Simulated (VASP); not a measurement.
CdGeAs₂ (chalcopyrite) is relaxed at rising pressure, each step from the one before. The space group stays the same, but between 20 and 30 GPa the cell collapses along c and widens along a, into a denser structure that is no longer chalcopyrite. Other phases were not tried. The mesh follows the cell, and a change of mesh leaves a small step in the series.

```yaml
crystal:
  lattice:
    - [-3.03028, 3.03028, 5.74528]
    - [3.03028, -3.03028, 5.74528]
    - [3.03028, 3.03028, -5.74528]
  atoms:
    - { symbol: Cd, position: [0.00000, 0.00000, 0.00000] }
    - { symbol: Cd, position: [0.75000, 0.25000, 0.50000] }
    - { symbol: Ge, position: [0.50000, 0.50000, 0.00000] }
    - { symbol: Ge, position: [0.25000, 0.75000, 0.50000] }
    - { symbol: As, position: [0.87500, 0.84817, 0.47317] }
    - { symbol: As, position: [0.15183, 0.62500, 0.02683] }
    - { symbol: As, position: [0.37500, 0.40183, 0.52683] }
    - { symbol: As, position: [0.59817, 0.12500, 0.97317] }
```

Calculation: PBE GGA, VASP's PBE PAW potentials (set 64) (plane waves; VASP 6.6.1). Numerical set-up: 500 eV cut-off, 5×5×5 Γ-centred mesh, Gaussian smearing of 0.050 eV (at 30 and 45 GPa first-order Methfessel–Paxton smearing of 0.1 eV), potentials Cd Ge_d As.

Energy and stress use the plane-wave basis of the starting cell. Gaps are read only at the mesh's k-points, so their course with pressure is rough.

```tsv
P (GPa)	V (Å³/atom)	H − H(0) (eV/atom)	space group	gap on the mesh (eV)	k-mesh
0	26.38	0.000	I-42d	0.21	5×5×5
5	24.33	0.789	I-42d	0.10	5×5×5
10	22.95	1.526	I-42d	0.21	6×6×6
20	20.98	2.893	I-42d	0.51	6×6×6
30	…	…	I-42d	0.00	7×7×7
45	…	…	I-42d	0.00	7×7×7
```

Complete the blanks.

- 30, V (Å³/atom): 16.34
- 30, H − H(0) (eV/atom): 3.649
- 45, V (Å³/atom): 15.24
- 45, H − H(0) (eV/atom): 5.125

Pressures at which the relaxation failed are left out.

The compound is CdGeAs2, which starts in the chalcopyrite structure.
